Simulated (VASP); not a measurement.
# YSe in VASP: notebook

Runs on YSe. Level: PBEsol. Tasks: single point.

All numbers are computed with VASP 6.6.1; they aren't measurements. Logs are shortened: lines on timing, memory, paths and dates and some standing lists are left out, and cuts for length are marked.

## Step 1: The cell of the first run

The structure is cubic, space group Pm-3m (No. 221). The conventional cell has a = 3.544 Å, b = 3.544 Å, c = 3.544 Å, α = 90.00°, β = 90.00°, γ = 90.00°. Y (site symmetry m-3m) has 8 Se at 3.07 Å and 6 Y at 3.54 Å within 4.0 Å. Within 4.0 Å of Se (site symmetry m-3m) lie 8 Y at 3.07 Å and 6 Se at 3.54 Å.

## Step 2: Single point, PBEsol (22.26 Å³/atom)

The input, INCAR:

```
  ALGO = Normal
  EDIFF = 1E-7
  ENCUT = 520
  GGA = PS
  ISIF = 2
  ISMEAR = 0
  LASPH = T
  LCHARG = F
  LREAL = F
  LWAVE = F
  NBANDS = 16
  NELM = 60
  PREC = Accurate
  SIGMA = 0.05
```

The input, KPOINTS:

```
k-points
0
Gamma
  10 10 10
```

The input, POSCAR:

```
YSe
1.0
    3.5441692363      0.0000000000      0.0000000000
    0.0000000000      3.5441692363      0.0000000000
    0.0000000000      0.0000000000      3.5441692363
Y Se
1 1
Direct
    0.0000000000      0.0000000000      0.0000000000
    0.5000000000      0.5000000000      0.5000000000
```

Potentials or basis: VASP PAW PBE potentials, release 64 (Y_sv, Se).

The run is started by

```
> cat potpaw_PBE.64/Y_sv/POTCAR potpaw_PBE.64/Se/POTCAR > POTCAR
> mpirun -np 1 vasp_std > vasp.out
```

OUTCAR:

```text
EDIFF = 1E-7
   ENCUT = 520
   GGA = PS
   ISIF = 2
   ISMEAR = 0
   LASPH = T
   LREAL = F
   NELM = 60
   PREC = Accurate

 ion  position               nearest neighbor table
   1  0.000  0.000  0.000-   2 3.07   2 3.07   2 3.07   2 3.07   2 3.07   2 3.07   2 3.07   2 3.07

   2  0.500  0.500  0.500-   1 3.07   1 3.07   1 3.07   1 3.07   1 3.07   1 3.07   1 3.07   1 3.07

  LATTYP: Found a simple cubic cell.
 ALAT       =     3.5441692363

  Lattice vectors:

 A1 = (   3.5441692363,   0.0000000000,   0.0000000000)
 A2 = (   0.0000000000,   3.5441692363,   0.0000000000)
 A3 = (   0.0000000000,   0.0000000000,   3.5441692363)

Analysis of symmetry for initial positions (statically):
=====================================================================
 Subroutine PRICEL returns:
 Original cell was already a primitive cell.

 Routine SETGRP: Setting up the symmetry group for a
 simple cubic supercell.

 Subroutine GETGRP returns: Found 48 space group operations
 (whereof 48 operations were pure point group operations)
 out of a pool of 48 trial point group operations.

The static configuration has the point symmetry O_h .

Analysis of symmetry for dynamics (positions and initial velocities):
=====================================================================
 Subroutine PRICEL returns:
 Original cell was already a primitive cell.

 Routine SETGRP: Setting up the symmetry group for a
 simple cubic supercell.

 Subroutine GETGRP returns: Found 48 space group operations
 (whereof 48 operations were pure point group operations)
 out of a pool of 48 trial point group operations.

The dynamic configuration has the point symmetry O_h .

 Subroutine INISYM returns: Found 48 space group operations
 (whereof 48 operations are pure point group operations),
 and found     1 'primitive' translations

----------------------------------------------------------------------------------------

                                     Primitive cell

  volume of cell :      44.5188

  direct lattice vectors                    reciprocal lattice vectors
     3.544169236  0.000000000  0.000000000     0.282153569  0.000000000  0.000000000
     0.000000000  3.544169236  0.000000000     0.000000000  0.282153569  0.000000000
     0.000000000  0.000000000  3.544169236     0.000000000  0.000000000  0.282153569

  length of vectors
     3.544169236  3.544169236  3.544169236     0.282153569  0.282153569  0.282153569

  position of ions in fractional coordinates (direct lattice)
     0.000000000  0.000000000  0.000000000
     0.500000000  0.500000000  0.500000000

  ion indices of the primitive-cell ions
   primitive index   ion index
                 1           1
                 2           2

----------------------------------------------------------------------------------------

 KPOINTS: k-points

Automatic generation of k-mesh.
 Grid dimensions read from file:
 generate k-points for:   10   10   10

 Generating k-lattice:

  Cartesian coordinates                     Fractional coordinates (reciprocal lattice)
     0.028215357  0.000000000  0.000000000     0.100000000  0.000000000  0.000000000
     0.000000000  0.028215357  0.000000000     0.000000000  0.100000000  0.000000000
     0.000000000  0.000000000  0.028215357     0.000000000  0.000000000  0.100000000

  Length of vectors
     0.028215357  0.028215357  0.028215357

  Shift w.r.t. Gamma in fractional coordinates (k-lattice)
     0.000000000  0.000000000  0.000000000

 Subroutine IBZKPT returns following result:
 ===========================================

 Found     56 irreducible k-points:

 Following reciprocal coordinates:
            Coordinates               Weight
  0.000000  0.000000  0.000000      1.000000
  0.100000  0.000000  0.000000      6.000000
  0.200000  0.000000  0.000000      6.000000
  0.300000  0.000000  0.000000      6.000000
  0.400000  0.000000  0.000000      6.000000
  0.500000  0.000000  0.000000      3.000000
[... 16 lines left out ...]
  0.200000  0.100000  0.100000     24.000000
  0.300000  0.100000  0.100000     24.000000
 [... further k-points ...]
   k-points           NKPTS =     56   k-points in BZ     NKDIM =     56   number of bands    NBANDS=     16
   number of dos      NEDOS =    301   number of ions     NIONS =      2
   total plane-waves  NPLWV =  21952
   dimension x,y,z NGX =    28 NGY =   28 NGZ =   28
   dimension x,y,z NGXF=    56 NGYF=   56 NGZF=   56
   ions per type =               1   1
   NGX,Y,Z   is equivalent  to a cutoff of  13.13, 13.13, 13.13 a.u.
   NGXF,Y,Z  is equivalent  to a cutoff of  26.27, 26.27, 26.27 a.u.
 SYSTEM =  unknown system
   PREC   = accura    normal or accurate (medium, high low for compatibility)
   ISTART =      0    job   : 0-new  1-cont  2-samecut
   ICHARG =      2    charge: 1-file 2-atom 10-const
   ISPIN  =      1    spin polarized calculation?
   LNONCOLLINEAR =      F non collinear calculations
   LSORBIT =      F    spin-orbit coupling
   LASPH  =      T    aspherical Exc in radial PAW
   ENCUT  =  520.0 eV  38.22 Ry    6.18 a.u.   6.59  6.59  6.59*2*pi/ulx,y,z
   NELM   =     60;   NELMIN=  2; NELMDL= -5     # of ELM steps
   EDIFF  = 0.1E-06   stopping-criterion for ELM
   LREAL  =      F    real-space projection
   EDIFFG = 0.1E-05   stopping-criterion for IOM
   NSW    =      0    number of steps for IOM
   IBRION =     -1    ionic relax: 0-MD 1-quasi-New 2-CG
   NFREE  =      0    steps in history (QN), initial steepest desc. (CG)
   ISIF   =      2    stress and relaxation
   ISYM   =      2    0-nonsym 1-usesym 2-fastsym
   POTIM  = 0.5000    time-step for ionic-motion
   TEBEG  =    0.0;   TEEND  =   0.0 temperature during run
   PSTRESS=    0.0 pullay stress
   NELECT =      17.0000    total number of electrons
   NUPDOWN=      -1.0000    fix difference up-down
   EMIN   =  10.00;   EMAX   =-10.00  energy-range for DOS
   EFERMI =   0.00;   METHOD = LEGACY
   ISMEAR =     0;   SIGMA  =   0.05  broadening in eV -4-tet -1-fermi 0-gaus
   EFERMI_NEDOS =   21; number of points for ismear=-14 and -15
   IALGO  =     38    algorithm
   IMIX   =      4    mixing-type and parameters
     AMIX     =   0.40;   BMIX     =  1.00
     AMIX_MAG =   1.60;   BMIX_MAG =  1.00
  volume/ion in A,a.u.               =      22.26       150.21
  Fermi-wavevector in a.u.,A,eV,Ry     =   1.187709  2.244444 19.193092  1.410652
  Thomas-Fermi vector in A             =   2.323854
   LORBIT       =      0    0 simple, 1 ext, 2 COOP (PROOUT), +10 PAW based schemes
   GGA     = PS    functional components
   LHFCALC =     F    Hartree Fock is set to
   AEXX    =    0.0000 exact exchange contribution
   IVDW    =     0    specifies the selected vdW correction
   LEPSILON=     F    determine dielectric tensor
   LRPA    =     F    only Hartree local field effects (RPA)
 non-spin polarized calculation
 Gauss-broadening in eV      SIGMA  =   0.05
  energy-cutoff  :      520.00
  volume of cell :       44.52
 maximum number of plane-waves:      1222
 NGX is ok and might be reduce to    28
   NGX = 13   NGY = 13   NGZ = 13

 number of electron      17.0000000 magnetization

 Free energy of the ion-electron system (eV)
  ---------------------------------------------------
  ext. energy  EPLUGINS =         0.00000000
  ---------------------------------------------------
  free energy    TOTEN  =       -13.88296022 eV

  energy without entropy =      -13.87966437  energy(sigma->0) =      -13.88131229

 E-fermi :   5.8034     XC(G=0): -10.6989

 val. band max:        5.7941600843   @ k =   0.4000   0.3000   0.1000
 cond. band min:       5.8284117102   @ k =   0.3000   0.3000   0.0000
 fundamental gap:      0.0342516259
 Fermi energy:         5.8034157320

 k-point     1 :       0.0000    0.0000    0.0000
  band No.  band energies     occupation
      1     -37.2039      2.00000
      2     -17.0942      2.00000
      3     -17.0942      2.00000
      4     -17.0942      2.00000
      5      -8.8247      2.00000
      6       3.7807      2.00000
[... 8 lines left out ...]
     15      14.9964      0.00000
     16      14.9964      0.00000

 k-point     2 :       0.1000    0.0000    0.0000
  band No.  band energies     occupation
      1     -37.2013      2.00000
      2     -17.1376      2.00000
      3     -17.0903      2.00000
      4     -17.0903      2.00000
      5      -8.7374      2.00000
      6       2.7949      2.00000
[... 8 lines left out ...]
     15      14.2884      0.00000
     16      15.2501      0.00000

 k-point     3 :       0.2000    0.0000    0.0000
  band No.  band energies     occupation
      1     -37.1943      2.00000
      2     -17.2487      2.00000
      3     -17.0800      2.00000
      4     -17.0800      2.00000
      5      -8.4994      2.00000
      6       1.4435      2.00000
[... 8 lines left out ...]
     15      12.9926      0.00000
     16      15.9581      0.00000

 k-point     4 :       0.3000    0.0000    0.0000
  band No.  band energies     occupation
      1     -37.1857      2.00000
      2     -17.3816      2.00000
      3     -17.0673      2.00000
      4     -17.0673      2.00000
      5      -8.1805      2.00000
      6       0.2607      2.00000
[... 8 lines left out ...]
     15      11.7750      0.00000
     16      15.2618      0.00000
[... 324 lines left out ...]
 k-point    22 :       0.1000    0.1000    0.1000
  band No.  band energies     occupation
      1     -37.1960      2.00000
      2     -17.1413      2.00000
      3     -17.1222      2.00000
      4     -17.1222      2.00000
      5      -8.5793      2.00000
      6       2.6343      2.00000
[... 8 lines left out ...]
     15      14.5296      0.00000
     16      14.5296      0.00000

 k-point    23 :       0.2000    0.1000    0.1000
  band No.  band energies     occupation
      1     -37.1891      2.00000
      2     -17.2383      2.00000
      3     -17.1205      2.00000
      4     -17.1114      2.00000
      5      -8.3715      2.00000
      6       1.5317      2.00000
[... 8 lines left out ...]
     15      13.5231      0.00000
     16      15.1642      0.00000

 k-point    24 :       0.3000    0.1000    0.1000
  band No.  band energies     occupation
      1     -37.1805      2.00000
      2     -17.3667      2.00000
      3     -17.1059      2.00000
      4     -17.0979      2.00000
      5      -8.0959      2.00000
      6       0.4365      2.00000
[... 8 lines left out ...]
     15      12.5011      0.00000
     16      14.3357      0.00000

 [... further k-points ...]

------------------------ aborting loop because EDIFF is reached ----------------------------------------

  FORCE on cell =-STRESS in cart. coord.  units (eV):
  Direction    XX          YY          ZZ          XY          YZ          ZX
  --------------------------------------------------------------------------------------
  -------------------------------------------------------------------------------------
  Total       -0.8542542     -0.8542542     -0.8542542      0.0000000      0.0000000      0.0000000
  in kB      -30.7435750    -30.7435750    -30.7435750      0.0000000      0.0000000      0.0000000
  external PRESSURE =     -30.7435750 kB  Pullay stress =       0.0000000 kB

 VOLUME and BASIS-vectors are now :
 -----------------------------------------------------------------------------
  energy-cutoff  :      520.00
  volume of cell :       44.52
      direct lattice vectors                 reciprocal lattice vectors
     3.544169236  0.000000000  0.000000000     0.282153569  0.000000000  0.000000000
     0.000000000  3.544169236  0.000000000     0.000000000  0.282153569  0.000000000
     0.000000000  0.000000000  3.544169236     0.000000000  0.000000000  0.282153569

 POSITION                                       TOTAL-FORCE (eV/Angst)
 -----------------------------------------------------------------------------------
      0.00000      0.00000      0.00000         0.000000      0.000000      0.000000
      1.77208      1.77208      1.77208         0.000000      0.000000      0.000000
 -----------------------------------------------------------------------------------
    total drift:                               -0.000000      0.000000      0.000000

  FREE ENERGIE OF THE ION-ELECTRON SYSTEM (eV)
  ---------------------------------------------------
  free  energy   TOTEN  =       -13.8829602198 eV

  energy  without entropy=      -13.8796643660  energy(sigma->0) =      -13.88131229
```

Wall time 67 s (1 thread of Intel Xeon 8259CL, shared host); peak memory 0.2 GiB.

What came out:

- Free energy: -13.8830 eV
- Pressure: -3.1 GPa
- Band gap on the k mesh: zero (an odd number of electrons rules out a gap without spin polarisation)

Caveat: the cell stands under tension; the PAW data sets were made with another functional, which shifts forces and pressure a little.

## Step 3: Single point, PBEsol (atom 1 (Y) moved 0.08 Å along y)

The input, INCAR:

```
PREC     = Accurate       # precision mode
ENCUT    = 520            # plane-wave cutoff, eV
EDIFF    = 1E-6           # SCF threshold, eV
ISMEAR   = 0              # smearing method
SIGMA    = 0.05           # smearing width, eV
LREAL    = F              # projectors in reciprocal space
LASPH    = T              # aspherical terms in the spheres
NELM     = 100            # most SCF steps
ALGO     = Normal         # electronic algorithm
ISIF     = 2              # what is computed and relaxed
LWAVE    = F              # write WAVECAR
LCHARG   = F              # write CHGCAR
GGA      = PS             # functional
NBANDS   = 16             # bands
```

The input, KPOINTS:

```
regular mesh
0
Gamma
  10 10 10
```

The input, POSCAR:

```
YSe
1.0
    3.4981358540      0.0000000000      0.0000000000
    0.0000000000      3.4981358540      0.0000000000
    0.0000000000      0.0000000000      3.4981358540
Y Se
1 1
Direct
    0.0000000000      0.0228693234      0.0000000000
    0.5000000000      0.5000000000      0.5000000000
```

Potentials or basis: VASP PAW PBE potentials, release 64 (Y_sv, Se).

The run is started by

```
> cat potpaw_PBE.64/Y_sv/POTCAR potpaw_PBE.64/Se/POTCAR > POTCAR
> mpirun -np 1 vasp_std > vasp.out
```

OUTCAR:

```text
PREC = Accurate
   ENCUT = 520
   EDIFF = 1E-6
   ISMEAR = 0
   LREAL = F
   LASPH = T
   NELM = 100
   ISIF = 2
   GGA = PS

 ion  position               nearest neighbor table
   1  0.000  0.023  0.000-   2 2.98   2 2.98   2 2.98   2 2.98   2 3.08   2 3.08   2 3.08   2 3.08

   2  0.500  0.500  0.500-   1 2.98   1 2.98   1 2.98   1 2.98   1 3.08   1 3.08   1 3.08   1 3.08

  LATTYP: Found a simple cubic cell.
 ALAT       =     3.4981358540

  Lattice vectors:

 A1 = (   3.4981358540,   0.0000000000,   0.0000000000)
 A2 = (   0.0000000000,   3.4981358540,   0.0000000000)
 A3 = (   0.0000000000,   0.0000000000,   3.4981358540)

Analysis of symmetry for initial positions (statically):
=====================================================================
 Subroutine PRICEL returns:
 Original cell was already a primitive cell.

 Routine SETGRP: Setting up the symmetry group for a
 simple cubic supercell.

 Subroutine GETGRP returns: Found  8 space group operations
 (whereof  8 operations were pure point group operations)
 out of a pool of 48 trial point group operations.

[... 161 lines left out ...]
  energy without entropy =      -13.88658348  energy(sigma->0) =      -13.88797743

 E-fermi :   6.1118     XC(G=0): -10.8764

 val. band max:        6.1087066438   @ k =   0.1000   0.4000   0.3000
 cond. band min:       6.1142268057   @ k =   0.5000   0.4000   0.2000
 fundamental gap:      0.0055201619
 Fermi energy:         6.1118404065

 k-point     1 :       0.0000    0.0000    0.0000
  band No.  band energies     occupation
      1     -36.7737      2.00000
      2     -16.6625      2.00000
      3     -16.6623      2.00000
      4     -16.6623      2.00000
      5      -8.6858      2.00000
      6       3.9781      2.00000
[... 433 lines left out ...]
      3     -16.6563      2.00000
      4     -16.6101      2.00000
      5      -7.5198      2.00000
      6      -0.5752      2.00000
[... 8 lines left out ...]
     15      12.1353      0.00000
     16      13.0605      0.00000

 [... further k-points ...]

------------------------ aborting loop because EDIFF is reached ----------------------------------------

  FORCE on cell =-STRESS in cart. coord.  units (eV):
  Direction    XX          YY          ZZ          XY          YZ          ZX
  --------------------------------------------------------------------------------------
  -------------------------------------------------------------------------------------
  Total        0.0724946      0.0552157      0.0724946     -0.0000000      0.0000000      0.0000000
  in kB        2.7133533      2.0666332      2.7133533     -0.0000000      0.0000000      0.0000000
  external PRESSURE =       2.4977799 kB  Pullay stress =       0.0000000 kB

 VOLUME and BASIS-vectors are now :
 -----------------------------------------------------------------------------
  energy-cutoff  :      520.00
  volume of cell :       42.81
      direct lattice vectors                 reciprocal lattice vectors
     3.498135854  0.000000000  0.000000000     0.285866542  0.000000000  0.000000000
     0.000000000  3.498135854  0.000000000     0.000000000  0.285866542  0.000000000
     0.000000000  0.000000000  3.498135854     0.000000000  0.000000000  0.285866542

 POSITION                                       TOTAL-FORCE (eV/Angst)
 -----------------------------------------------------------------------------------
      0.00000      0.08000      0.00000        -0.000000     -0.254655      0.000000
      1.74907      1.74907      1.74907         0.000000      0.254655     -0.000000
 -----------------------------------------------------------------------------------
    total drift:                               -0.000000      0.000047      0.000000

  FREE ENERGIE OF THE ION-ELECTRON SYSTEM (eV)
  ---------------------------------------------------
  free  energy   TOTEN  =       -13.8893713861 eV

  energy  without entropy=      -13.8865834837  energy(sigma->0) =      -13.88797743
```

stdout:

```text
POSCAR found type information on POSCAR Y Se
 POSCAR found :  2 types and       2 ions
 scaLAPACK will be used
 -----------------------------------------------------------------------------
|                                                                             |
|                                                                             |
|     You enforced a specific xc type in the INCAR file but a different       |
|     I HOPE YOU KNOW WHAT YOU ARE DOING!                                     |
|                                                                             |
 -----------------------------------------------------------------------------

 LDA part: xc-table for (Slater+PW92), standard interpolation
 POSCAR, INCAR and KPOINTS ok, starting setup
 FFT: planning ... GRIDC
 FFT: planning ... GRID_SOFT
 FFT: planning ... GRID
 WAVECAR not read
 entering main loop
```

Wall time 1.9 min (1 thread of Intel Xeon 8259CL, shared host); peak memory 0.25 GiB.

Results:

* Free energy: -13.8894 eV
* Pressure: 0.2 GPa
* Largest force: 0.255 eV/Å
* Band gap on the k mesh: zero (an odd number of electrons rules out a gap without spin polarisation)

Forces in eV/Å, atoms in the order of the input:
```
Y    0.000 -0.255  0.000
Se   0.000  0.255  0.000
```

Caveat: the cell differs from its parent crystal (atom 1 (Y) moved 0.08 Å along y); the PAW data sets were made with another functional, which shifts forces and pressure a little.

[end of part 1 of 2]

The gap in the log of VASP goes by the Fermi energy; the results here count the filled bands.